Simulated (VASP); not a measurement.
# Ca4TeP2 (I4/mmm) in VASP: single point with PBEsol

Aim: the single point of Ca4TeP2 with PBEsol.

Everything below comes from runs of VASP 6.6.1. Logs are shortened: lines on timing, memory, paths and dates and some standing lists are left out, and cuts for length are marked.

## (1) The cell of the first run

The structure is tetragonal, space group I4/mmm (No. 139). Conventional cell: a = 5.476 Å, b = 5.476 Å, c = 15.141 Å, α = 90.00°, β = 90.00°, γ = 90.00°. Within 3.6 Å of Ca (site symmetry 4mm) lie 1 P at 2.70 Å and 1 Te at 3.03 Å. Ca (site symmetry mmm) has 2 Te at 2.74 Å and 4 P at 3.30 Å within 3.6 Å. P (site symmetry 4mm) has 5 Ca at 2.70 to 3.30 Å and 1 P at 3.68 Å within 3.7 Å. Te (site symmetry 4/mmm) has 6 Ca at 2.74 to 3.03 Å within 3.6 Å.

## (2) Single point, PBEsol

INCAR reads:

```
PREC     = Accurate       # precision mode
ENCUT    = 520            # plane-wave cutoff, eV
EDIFF    = 1E-7           # SCF threshold, eV
ISMEAR   = 0              # smearing method
SIGMA    = 0.01           # smearing width, eV
LREAL    = False          # projectors in reciprocal space
LASPH    = True           # aspherical terms in the spheres
NELM     = 60             # most SCF steps
ALGO     = Normal         # electronic algorithm
ISIF     = 2              # what is computed and relaxed
LWAVE    = False          # write WAVECAR
LCHARG   = False          # write CHGCAR
GGA      = PS             # functional
NBANDS   = 37             # bands
```

KPOINTS reads:

```
Automatic mesh
0
Gamma
  8 8 8
```

POSCAR reads:

```
Ca4TeP2
1.0
   -2.7380846609      2.7380846609      7.5703592846
    2.7380846609     -2.7380846609      7.5703592846
    2.7380846609      2.7380846609     -7.5703592846
Ca P Te
4 2 1
Direct
    0.7995663186      0.7995663186      0.0000000000
    0.2004336814      0.2004336814      0.0000000000
    0.5000000000      0.0000000000      0.5000000000
    0.0000000000      0.5000000000      0.5000000000
    0.6214063597      0.6214063597      0.0000000000
    0.3785936403      0.3785936403      0.0000000000
    0.0000000000      0.0000000000      0.0000000000
```

Potentials or basis: VASP PAW PBE potentials, release 64 (Ca_sv, P, Te).

Command:

```
cat potpaw_PBE.64/Ca_sv/POTCAR potpaw_PBE.64/P/POTCAR potpaw_PBE.64/Te/POTCAR > POTCAR
mpirun -np 1 vasp_std > vasp.out
```

OUTCAR:

```text
PREC = Accurate
   ENCUT = 520
   EDIFF = 1E-7
   ISMEAR = 0
   LREAL = False
   LASPH = True
   NELM = 60
   ISIF = 2
   GGA = PS

 ion  position               nearest neighbor table
   1  0.800  0.800  0.000-   5 2.70   7 3.03
   2  0.200  0.200  0.000-   6 2.70   7 3.03
   3  0.500  0.000  0.500-   7 2.74   7 2.74
   4  0.000  0.500  0.500-   7 2.74   7 2.74
   5  0.621  0.621  0.000-   1 2.70
   6  0.379  0.379  0.000-   2 2.70
   7  0.000  0.000  0.000-   3 2.74   4 2.74   4 2.74   3 2.74   1 3.03   2 3.03

  LATTYP: Found a body centered tetragonal cell.
 ALAT       =     5.4761693218
 C/A-ratio  =     2.7648375497

  Lattice vectors:

 A1 = (  -2.7380846609,   2.7380846609,   7.5703592846)
 A2 = (   2.7380846609,  -2.7380846609,   7.5703592846)
 A3 = (   2.7380846609,   2.7380846609,  -7.5703592846)

Analysis of symmetry for initial positions (statically):
=====================================================================
 Subroutine PRICEL returns:
 Original cell was already a primitive cell.

 Routine SETGRP: Setting up the symmetry group for a
 body centered tetragonal supercell.

 Subroutine GETGRP returns: Found 16 space group operations
 (whereof 16 operations were pure point group operations)
 out of a pool of 16 trial point group operations.

The static configuration has the point symmetry D_4h.

Analysis of symmetry for dynamics (positions and initial velocities):
=====================================================================
 Subroutine PRICEL returns:
 Original cell was already a primitive cell.

 Routine SETGRP: Setting up the symmetry group for a
 body centered tetragonal supercell.

 Subroutine GETGRP returns: Found 16 space group operations
 (whereof 16 operations were pure point group operations)
 out of a pool of 16 trial point group operations.

The dynamic configuration has the point symmetry D_4h.

 Subroutine INISYM returns: Found 16 space group operations
 (whereof 16 operations are pure point group operations),
 and found     1 'primitive' translations

----------------------------------------------------------------------------------------

                                     Primitive cell

  volume of cell :     227.0232

  direct lattice vectors                    reciprocal lattice vectors
    -2.738084661  2.738084661  7.570359285     0.000000000  0.182609401  0.066047063
     2.738084661 -2.738084661  7.570359285     0.182609401  0.000000000  0.066047063
     2.738084661  2.738084661 -7.570359285     0.182609401  0.182609401  0.000000000

  length of vectors
     8.503208507  8.503208507  8.503208507     0.194186529  0.194186529  0.258248692

  position of ions in fractional coordinates (direct lattice)
     0.799566319  0.799566319  0.000000000
     0.200433681  0.200433681  0.000000000
     0.500000000  0.000000000  0.500000000
     0.000000000  0.500000000  0.500000000
     0.621406360  0.621406360  0.000000000
     0.378593640  0.378593640  0.000000000
     0.000000000  0.000000000  0.000000000

  ion indices of the primitive-cell ions
   primitive index   ion index
                 1           1
                 2           2
                 3           3
                 4           4
                 5           5
                 6           6
                 7           7

----------------------------------------------------------------------------------------

 KPOINTS: Automatic mesh

Automatic generation of k-mesh.
 Grid dimensions read from file:
 generate k-points for:    8    8    8

 Generating k-lattice:

  Cartesian coordinates                     Fractional coordinates (reciprocal lattice)
     0.000000000  0.022826175  0.008255883     0.125000000  0.000000000  0.000000000
     0.022826175  0.000000000  0.008255883     0.000000000  0.125000000  0.000000000
     0.022826175  0.022826175  0.000000000     0.000000000  0.000000000  0.125000000

  Length of vectors
     0.024273316  0.024273316  0.032281086

  Shift w.r.t. Gamma in fractional coordinates (k-lattice)
     0.000000000  0.000000000  0.000000000

 Subroutine IBZKPT returns following result:
 ===========================================

 Found     59 irreducible k-points:

 Following reciprocal coordinates:
            Coordinates               Weight
  0.000000  0.000000  0.000000      1.000000
  0.125000  0.000000  0.000000      8.000000
  0.250000  0.000000  0.000000      8.000000
  0.375000 -0.000000  0.000000      8.000000
  0.500000  0.000000  0.000000      4.000000
  0.125000  0.125000  0.000000      8.000000
[... 16 lines left out ...]
  0.250000  0.125000  0.125000     16.000000
  0.375000  0.125000  0.125000      8.000000
 [... further k-points ...]
   k-points           NKPTS =     59   k-points in BZ     NKDIM =     59   number of bands    NBANDS=     37
   number of dos      NEDOS =    301   number of ions     NIONS =      7
   total plane-waves  NPLWV = 262144
   dimension x,y,z NGX =    64 NGY =   64 NGZ =   64
   dimension x,y,z NGXF=   128 NGYF=  128 NGZF=  128
   ions per type =               4   2   1
   NGX,Y,Z   is equivalent  to a cutoff of  12.51, 12.51, 12.51 a.u.
   NGXF,Y,Z  is equivalent  to a cutoff of  25.03, 25.03, 25.03 a.u.
 SYSTEM =  unknown system
   PREC   = accura    normal or accurate (medium, high low for compatibility)
   ISTART =      0    job   : 0-new  1-cont  2-samecut
   ICHARG =      2    charge: 1-file 2-atom 10-const
   ISPIN  =      1    spin polarized calculation?
   LNONCOLLINEAR =      F non collinear calculations
   LSORBIT =      F    spin-orbit coupling
   LASPH  =      T    aspherical Exc in radial PAW
   ENCUT  =  520.0 eV  38.22 Ry    6.18 a.u.  15.81 15.81 15.81*2*pi/ulx,y,z
   NELM   =     60;   NELMIN=  2; NELMDL= -5     # of ELM steps
   EDIFF  = 0.1E-06   stopping-criterion for ELM
   LREAL  =      F    real-space projection
   EDIFFG = 0.1E-05   stopping-criterion for IOM
   NSW    =      0    number of steps for IOM
   IBRION =     -1    ionic relax: 0-MD 1-quasi-New 2-CG
   NFREE  =      0    steps in history (QN), initial steepest desc. (CG)
   ISIF   =      2    stress and relaxation
   ISYM   =      2    0-nonsym 1-usesym 2-fastsym
   POTIM  = 0.5000    time-step for ionic-motion
   TEBEG  =    0.0;   TEEND  =   0.0 temperature during run
   PSTRESS=    0.0 pullay stress
   NELECT =      56.0000    total number of electrons
   NUPDOWN=      -1.0000    fix difference up-down
   EMIN   =  10.00;   EMAX   =-10.00  energy-range for DOS
   EFERMI =   0.00;   METHOD = LEGACY
   ISMEAR =     0;   SIGMA  =   0.01  broadening in eV -4-tet -1-fermi 0-gaus
   EFERMI_NEDOS =   21; number of points for ismear=-14 and -15
   IALGO  =     38    algorithm
   IMIX   =      4    mixing-type and parameters
     AMIX     =   0.40;   BMIX     =  1.00
     AMIX_MAG =   1.60;   BMIX_MAG =  1.00
  volume/ion in A,a.u.               =      32.43       218.86
  Fermi-wavevector in a.u.,A,eV,Ry     =   1.026709  1.940199 14.342332  1.054132
  Thomas-Fermi vector in A             =   2.160616
   LORBIT       =      0    0 simple, 1 ext, 2 COOP (PROOUT), +10 PAW based schemes
   GGA     = PS    functional components
   LHFCALC =     F    Hartree Fock is set to
   AEXX    =    0.0000 exact exchange contribution
   IVDW    =     0    specifies the selected vdW correction
   LEPSILON=     F    determine dielectric tensor
   LRPA    =     F    only Hartree local field effects (RPA)
 non-spin polarized calculation
 Gauss-broadening in eV      SIGMA  =   0.01
  energy-cutoff  :      520.00
  volume of cell :      227.02
 maximum number of plane-waves:      6140
   NGX = 31   NGY = 31   NGZ = 31

 number of electron      55.9999998 magnetization

 Free energy of the ion-electron system (eV)
  ---------------------------------------------------
  ext. energy  EPLUGINS =         0.00000000
  ---------------------------------------------------
  free energy    TOTEN  =       -28.23999094 eV

  energy without entropy =      -28.23999086  energy(sigma->0) =      -28.23999090

 E-fermi :   2.9669     XC(G=0):  -8.3858

 val. band max:        2.9404787278   @ k =  -0.1250   0.1250   0.0000
 cond. band min:       2.9908085301   @ k =   0.0000   0.0000   0.0000
 fundamental gap:      0.0503298024
 Fermi energy:         2.9669311123

 k-point     1 :       0.0000    0.0000    0.0000
  band No.  band energies     occupation
      1     -38.6663      2.00000
      2     -38.6625      2.00000
      3     -37.9021      2.00000
      4     -37.8871      2.00000
      5     -19.8021      2.00000
      6     -19.8021      2.00000
[... 29 lines left out ...]
     36       5.6476      0.00000
     37       6.1329      0.00000

 k-point     2 :       0.1250    0.0000    0.0000
  band No.  band energies     occupation
      1     -38.6662      2.00000
      2     -38.6627      2.00000
      3     -37.9016      2.00000
      4     -37.8877      2.00000
      5     -19.8014      2.00000
      6     -19.8010      2.00000
[... 29 lines left out ...]
     36       5.5014      0.00000
     37       6.1477      0.00000

 k-point     3 :       0.2500    0.0000    0.0000
  band No.  band energies     occupation
      1     -38.6658      2.00000
      2     -38.6631      2.00000
      3     -37.9001      2.00000
      4     -37.8895      2.00000
      5     -19.7993      2.00000
      6     -19.7980      2.00000
[... 29 lines left out ...]
     36       5.5442      0.00000
     37       6.0094      0.00000

 k-point     4 :       0.3750   -0.0000    0.0000
  band No.  band energies     occupation
      1     -38.6651      2.00000
      2     -38.6637      2.00000
      3     -37.8977      2.00000
      4     -37.8920      2.00000
      5     -19.7956      2.00000
      6     -19.7936      2.00000
[... 29 lines left out ...]
     36       5.7347      0.00000
     37       5.8251      0.00000
[... 683 lines left out ...]
      1     -38.6653      2.00000
      2     -38.6635      2.00000
      3     -37.8987      2.00000
      4     -37.8911      2.00000
      5     -19.8045      2.00000
      6     -19.7913      2.00000
[... 29 lines left out ...]
     36       5.5303      0.00000
     37       5.7338      0.00000

 k-point    23 :       0.2500    0.1250    0.1250
  band No.  band energies     occupation
      1     -38.6649      2.00000
      2     -38.6639      2.00000
      3     -37.8970      2.00000
      4     -37.8930      2.00000
      5     -19.8043      2.00000
      6     -19.7971      2.00000
[... 29 lines left out ...]
     36       5.6042      0.00000
     37       5.9466      0.00000

 k-point    24 :       0.3750    0.1250    0.1250
  band No.  band energies     occupation
      1     -38.6644      2.00000
      2     -38.6644      2.00000
      3     -37.8952      2.00000
      4     -37.8949      2.00000
      5     -19.8018      2.00000
      6     -19.8015      2.00000
[... 29 lines left out ...]
     36       5.7080      0.00000
     37       5.8076      0.00000

 [... further k-points ...]
[... 5 lines left out ...]
  --------------------------------------------------------------------------------------
  -------------------------------------------------------------------------------------
  Total        0.1489408      0.1489408      0.2091721      0.0000000      0.0000000      0.0000000
  in kB        1.0511243      1.0511243      1.4761963      0.0000000      0.0000000      0.0000000
  external PRESSURE =       1.1928149 kB  Pullay stress =       0.0000000 kB

 VOLUME and BASIS-vectors are now :
 -----------------------------------------------------------------------------
  energy-cutoff  :      520.00
  volume of cell :      227.02
      direct lattice vectors                 reciprocal lattice vectors
    -2.738084661  2.738084661  7.570359285     0.000000000  0.182609401  0.066047063
     2.738084661 -2.738084661  7.570359285     0.182609401  0.000000000  0.066047063
     2.738084661  2.738084661 -7.570359285     0.182609401  0.182609401  0.000000000

 POSITION                                       TOTAL-FORCE (eV/Angst)
 -----------------------------------------------------------------------------------
      0.00000      0.00000     12.10601         0.000000      0.000000      0.005840
      0.00000      0.00000      3.03471         0.000000      0.000000     -0.005840
      0.00000      2.73808      0.00000         0.000000      0.000000     -0.000000
      2.73808      0.00000      0.00000         0.000000      0.000000     -0.000000
      0.00000      0.00000      9.40854        -0.000000     -0.000000     -0.013019
      0.00000      0.00000      5.73218        -0.000000     -0.000000      0.013019
      0.00000      0.00000      0.00000         0.000000      0.000000     -0.000000
 -----------------------------------------------------------------------------------
    total drift:                               -0.000000     -0.000000      0.000000

  FREE ENERGIE OF THE ION-ELECTRON SYSTEM (eV)
  ---------------------------------------------------
  free  energy   TOTEN  =       -28.2399909382 eV

  energy  without entropy=      -28.2399908611  energy(sigma->0) =      -28.23999090
```

Wall time 24 min (1 thread of Intel Xeon Platinum 8375C at 2.90GHz (Ice Lake), shared host); peak memory 0.81 GiB.

Results:

| Item | Value |
| --- | --- |
| Free energy | -28.2400 eV |
| Pressure | 0.1 GPa |
| Largest force | 0.013 eV/Å |
| Band gap on the k mesh | 0.05 eV (least direct gap 0.07 eV) |

Forces on the atoms (eV/Å):
```
Ca   0.000  0.000  0.006
Ca   0.000  0.000 -0.006
Ca   0.000  0.000  0.000
Ca   0.000  0.000  0.000
P    0.000  0.000 -0.013
P    0.000  0.000  0.013
Te   0.000  0.000  0.000
```

Levels at points of the mesh, in eV from the valence-band top:
```
           k point  band 25  band 26  band 27  band 28  band 29  band 30  band 31  band 32
(0.00, 0.00, 0.00)    -1.18    -0.40    -0.40    -0.02     0.05     0.87     1.04     1.59
(0.50, 0.00, 0.00)    -1.23    -1.14    -1.01    -0.48     1.24     1.25     1.50     1.87
(0.50, 0.50, 0.00)    -1.60    -1.32    -1.26    -0.45     1.52     1.67     1.72     2.03
(0.50, 0.50, 0.50)    -1.17    -1.09    -0.64    -0.64     0.69     0.80     0.95     1.08
```

Caveat: semilocal functionals underestimate gaps, and a narrow one can read as zero; the PAW data sets were made with another functional, which shifts forces and pressure a little; spin-orbit coupling is left out, which moves the levels of the heavy elements.
